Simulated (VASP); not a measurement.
Level of theory: PBE GGA, VASP's PBE PAW potentials (set 64) (plane waves; VASP).

A VASP calculation is set up with these files.

**INCAR**
```
SYSTEM = As
PREC = Normal; ENCUT = 400; LREAL = F
LASPH = T
EDIFF = 1E-5; NELM = 100; NELMIN = 4
ALGO = Fast; LMAXMIX = 4
ISMEAR = 1; SIGMA = 0.1
GGA = PE
IBRION = 2; NSW = 20; ISIF = 2
EDIFFG = -0.03
LWAVE = T; LCHARG = F
```

File KPOINTS:
```
kpoints
0
Gamma
12 12 12
0 0 0
```

### POSCAR
```
As
1
    3.7310461012    -1.9099110603    -0.0024300036
    3.7310461012     1.9099110603    -0.0024300036
    2.7554269560    -0.0000000000     3.1584951492
As
2
Direct
  0.2270000000   0.2270000000   0.2270000000
  0.7730000000   0.7730000000   0.7730000000
```

POTCAR, in this order: As (PBE.64 set). Program: vasp_std.

Task: Predict the energy per atom (σ→0), band gap (on the k-mesh).

Result: 
```
Quantity                                                     Value
------------------------  ----------------------------------------
energy per atom (σ→0)                               -4672 meV/atom
band gap (on the k-mesh)  none (metal, semimetal or under 0.01 eV)
```

### OSZICAR
```
...
DAV:   4    -0.935502099569E+01   -0.47148E-02   -0.47140E-02  4199   0.171E+00
DAV:   5    -0.935503306010E+01   -0.12064E-04   -0.12064E-04  3862   0.785E-02    0.312E+00
RMM:   6    -0.934691392682E+01    0.81191E-02   -0.39689E-03  3402   0.559E-01    0.188E+00
RMM:   7    -0.934293221437E+01    0.39817E-02   -0.10231E-02  3402   0.953E-01    0.851E-02
RMM:   8    -0.934310287902E+01   -0.17066E-03   -0.62559E-04  3402   0.256E-01    0.325E-02
RMM:   9    -0.934314496392E+01   -0.42085E-04   -0.10712E-04  3401   0.999E-02    0.107E-02
RMM:  10    -0.934314629358E+01   -0.13297E-05   -0.13398E-05  2463   0.356E-02
   1 F= -.93431463E+01 E0= -.93431471E+01  d E =-.934315E+01
```

The compound is As in the a7 structure. It was relaxed first.
